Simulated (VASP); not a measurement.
Here is the system:

```xyz
8
Lattice="4.2897 0.0000 0.0000 0.0000 2.7221 0.0000 0.0000 0.0000 24.4970" Properties=species:S:1:pos:R:3 pbc="T T T"
Ru     1.0724     1.3611     9.0973
Ru     3.2173     0.0000     8.4508
Ru     1.0724     0.0000    11.4200
Ru     3.2173     1.3611    10.6663
Ru     1.0724     1.3611    13.8307
Ru     3.2173     0.0000    13.0770
Ru     1.0724     0.0000    16.0462
Ru     3.2173     1.3611    15.3997
```

Computed with PBE GGA, VASP's PBE PAW potentials (set 64) (plane waves; VASP). Numerical set-up: PREC = Normal, 400 eV cut-off, 7×10×1 Γ-centred mesh, first-order Methfessel-Paxton smearing of 0.10 eV, potentials Ru_pv.

Predict the energy per atom (σ→0), band gap (on the k-mesh) with the smallest direct gap where there is one.

- band gap (on the k-mesh): none (metal, semimetal or under 0.01 eV)
- energy per atom (σ→0): -8.683 eV/atom

The absolute energy has meaning only against runs of the same code, potentials and settings.

The cell is a thin slab with vacuum, built from Ru (hcp): (100) face.
